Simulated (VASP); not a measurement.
Wanted: the native input for a VASP 6.6.1 run.

```yaml
Task: relaxation of cell and atoms
Functional: PBE
Potentials_or_basis: VASP PAW PBE potentials, release 64 (Sn_d, Bi_d, O)
Cutoff: 520 eV
k_mesh: 4 × 4 × 2
Occupations: gaussian, width 0.15 eV
Spin: no spin polarisation
Further_INCAR_settings: PREC = Normal; ALGO = Fast; EDIFF = 0.0001; IBRION = 2; EDIFFG = -0.08; NSW = 24; ISIF = 3
```

The structure of Sn2Bi2O lies in POSCAR:

```
Sn2Bi2O
1.0
    4.7307319200      0.0000000000      0.0000000000
   -2.3653659600      4.0969340200      0.0000000000
    0.0000000000      0.0000000000      7.5689448600
Sn Bi O
2 2 1
Direct
    0.3333333300      0.6666666700      0.6417999900
    0.6666666700      0.3333333300      0.3582000100
    0.3333333300      0.6666666700      0.2642999900
    0.6666666700      0.3333333300      0.7357000100
    0.0000000000      0.0000000000      0.0000000000
```

The cell was built by a generator and needn't be a form met in nature.

The input as run:

INCAR

```
ALGO = Fast
EDIFF = 1E-4
EDIFFG = -0.08
ENCUT = 520
GGA = PE
IBRION = 2
ISIF = 3
ISMEAR = 0
LASPH = True
LCHARG = False
LREAL = False
LWAVE = False
NELM = 60
NSW = 24
PREC = Normal
SIGMA = 0.15
```

KPOINTS

```
k-points
0
Gamma
  4 4 2
```

Potentials or basis: VASP PAW PBE potentials, release 64 (Sn_d, Bi_d, O).

Run with:

```bash
$ cat potpaw_PBE.64/Sn_d/POTCAR potpaw_PBE.64/Bi_d/POTCAR potpaw_PBE.64/O/POTCAR > POTCAR
$ mpirun -np 1 vasp_std > vasp.out
```

It gave:

```json
{
  "Relaxed volume": "26.12 Å³/atom",
  "Relaxed cell": "a = 4.491 Å, b = 4.491 Å, c = 7.476 Å, α = 90.00°, β = 90.00°, γ = 120.00°",
  "Space group after relaxing (to 0.05 Å)": "P-3m1 (No. 164)",
  "Energy gained by relaxing": "580.3 meV/atom",
  "Ionic steps": "18",
  "Pressure after relaxing": "-0.1 GPa",
  "Largest force after relaxing": "0.049 eV/Å",
  "Band gap on the k mesh": "none (metal or under the smearing width)"
}
```

Caveat: the k mesh is coarse (spacing up to 0.42 Å⁻¹), so the values aren't converged; spin-orbit coupling is left out, which moves the levels of the heavy elements; the relaxation stopped at a loose force limit of 0.08 eV/Å, so its end isn't a converged minimum.

Run time: 5.5 min on 1 thread of Intel(R) Xeon(R) Platinum 8488C (Sapphire Rapids), on a shared host, peak memory 0.22 GiB.
